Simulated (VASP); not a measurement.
Level of theory: PBE GGA, VASP's PBE PAW potentials (set 64) (plane waves; VASP 6.6.1).

VASP input:

File POSCAR:
```
EuS
2.9850
  0.0000000000   1.0000000000   1.0000000000
  1.0000000000   0.0000000000   1.0000000000
  1.0000000000   1.0000000000   0.0000000000
Eu S
1 1
Cart
  0.0000000000   0.0000000000   0.0000000000
  1.0000000000   1.0000000000   1.0000000000
```

INCAR:
```
SYSTEM = EuS
PREC = Accurate
ENCUT = 400
EDIFF = 1E-6
NELM = 100
ALGO = Normal
LREAL = .FALSE.
LASPH = .TRUE.
ISMEAR = -5
GGA = PE
LMAXMIX = 6
LWAVE = .FALSE.
LCHARG = .FALSE.
ISIF = 2
```

### KPOINTS
```
Automatic mesh
0
Gamma
7 7 7
0 0 0
```

POTCAR, in this order: Eu_2 S (PBE.64 set). Program: vasp_std.

Question: What will the output report for the number of irreducible k-points (NKPTS), number of bands (NBANDS), largest plane-wave count, number of space-group operations, FFT grid (NGX, NGY, NGZ)?

Answer: 
```yaml
number of irreducible k-points (NKPTS): 20
number of bands (NBANDS): 11
largest_plane_wave_count: 979
number_of_space_group_operations: 48
FFT grid (NGX, NGY, NGZ): 28 × 28 × 28
```

The compound is EuS in the rock salt structure. The cell was not relaxed at this level. The run is one of a series of settings (ISMEAR = -5, SIGMA removed against the base run), some of them coarse on purpose. The 4f electrons are frozen in the core of the lanthanide potential, so 4f levels, which can set the real gap, and their magnetism are missing.
